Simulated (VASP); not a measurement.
Computed with PBEsol GGA, VASP's PBE PAW potentials (set 64) (plane waves; VASP 6.6.1).

VASP input:

### POSCAR
```
MgBr2
3.8136810
  0.9999999001   0.0000000000   0.0000000000
 -0.4999999500   0.8660253137   0.0000000000
  0.0000000000   0.0000000000   1.6911317681
Mg Br
1 2
direct
  0.0000000000   0.0000000000   0.0000000000
  0.3333330000   0.6666670000   0.2332974936
  0.6666670000   0.3333330000   0.7667025064
```

INCAR:
```
SYSTEM = MgBr2
PREC = Accurate; ENCUT = 400; LREAL = F
LASPH = T; ICHARG = 11
EDIFF = 1E-7; NELM = 100; ALGO = Normal
LMAXMIX = 4
ISMEAR = 0; SIGMA = 0.05
GGA = PS
LWAVE = F; LCHARG = F; LORBIT = 11
```

KPOINTS:
```
k-points along high-symmetry lines
10
Line-mode
Reciprocal
  0.000000   0.000000   0.000000 ! GAMMA
  0.500000   0.000000   0.000000 ! M

  0.500000   0.000000   0.000000 ! M
  0.333333   0.333333   0.000000 ! K

  0.333333   0.333333   0.000000 ! K
  0.000000   0.000000   0.000000 ! GAMMA

  0.000000   0.000000   0.000000 ! GAMMA
  0.000000   0.000000   0.500000 ! A

  0.000000   0.000000   0.500000 ! A
  0.500000   0.000000   0.500000 ! L

  0.500000   0.000000   0.500000 ! L
  0.333333   0.333333   0.500000 ! H

  0.333333   0.333333   0.500000 ! H
  0.000000   0.000000   0.500000 ! A

  0.500000   0.000000   0.500000 ! L
  0.500000   0.000000   0.000000 ! M

  0.333333   0.333333   0.500000 ! H
  0.333333   0.333333   0.000000 ! K
```

POTCAR, in this order: Mg Br (PBE.64 set). Program: vasp_std. Read from the step before: CHGCAR.

The resulting files:

File OSZICAR:
```
       N       E                     dE             d eps       ncg     rms          rms(c)
DAV:   1     0.795174872571E+02    0.79517E+02   -0.55865E+03  2160   0.870E+02
DAV:   2    -0.309211488270E+01   -0.82610E+02   -0.75764E+02  3132   0.163E+02
DAV:   3    -0.931907917005E+01   -0.62270E+01   -0.61961E+01  2748   0.525E+01
DAV:   4    -0.938755215521E+01   -0.68473E-01   -0.68443E-01  2596   0.656E+00
DAV:   5    -0.938844666609E+01   -0.89451E-03   -0.89440E-03  2752   0.743E-01
DAV:   6    -0.938846659953E+01   -0.19933E-04   -0.19933E-04  2596   0.111E-01
DAV:   7    -0.938846715598E+01   -0.55644E-06   -0.55643E-06  2744   0.177E-02
DAV:   8    -0.938846717264E+01   -0.16663E-07   -0.16663E-07  2204   0.302E-03
   1 F= -.93884672E+01 E0= -.93884672E+01  d E =-.648894E-14
```

File OUTCAR:
```
 val. band max:       -0.0806546570   @ k =   0.0556   0.0000   0.0000

 cond. band min:       4.2922045504   @ k =   0.0000   0.0000   0.0000



 k-point     1 :       0.0000    0.0000    0.0000
  band No.  band energies     occupation
      1     -13.8603      2.00000
      2     -13.2220      2.00000
      3      -3.4046      2.00000
      4      -0.5001      2.00000
      5      -0.5001      2.00000
      6      -0.1095      2.00000
      7      -0.1095      2.00000
      8      -0.0812      2.00000
      9       4.2922      0.00000
     10       5.8462      0.00000
     11       8.8434      0.00000
     12       8.8434      0.00000

 k-point     2 :       0.0556    0.0000    0.0000
  band No.  band energies     occupation
      1     -13.8449      2.00000
      2     -13.2143      2.00000
      3      -3.3823      2.00000
      4      -0.6282      2.00000
      5      -0.5351      2.00000
      6      -0.2337      2.00000
      7      -0.1162      2.00000
      8      -0.0807      2.00000
      9       4.4466      0.00000
     10       5.9879      0.00000
     11       8.5476      0.00000
     12       8.9048      0.00000

 k-point     3 :       0.1111    0.0000    0.0000
  band No.  band energies     occupation
      1     -13.7995      2.00000
      2     -13.1919      2.00000
      3      -3.3178      2.00000
      4      -0.9639      2.00000
      5      -0.6282      2.00000
      6      -0.5446      2.00000
      7      -0.1407      2.00000
      8      -0.0955      2.00000
      9       4.8416      0.00000
     10       6.3551      0.00000
     11       8.1009      0.00000
     12       9.0682      0.00000

 k-point     4 :       0.1667    0.0000    0.0000
  band No.  band energies     occupation
      1     -13.7276      2.00000
      2     -13.1583      2.00000
      3      -3.2198      2.00000
      4      -1.4172      2.00000
      5      -0.9348      2.00000
      6      -0.7564      2.00000
      7      -0.1875      2.00000
...
```

The density is held fixed in this step, so its total energy and stress have no physical meaning. Without a dispersion term in the relaxation, distances and binding between the weakly bound layers, chains or molecules are unreliable, and so is what depends on them.

The structure comes from a computed database's MgBr2 entry (P-3m1); how it stands against other phases isn't given here. It was relaxed first.
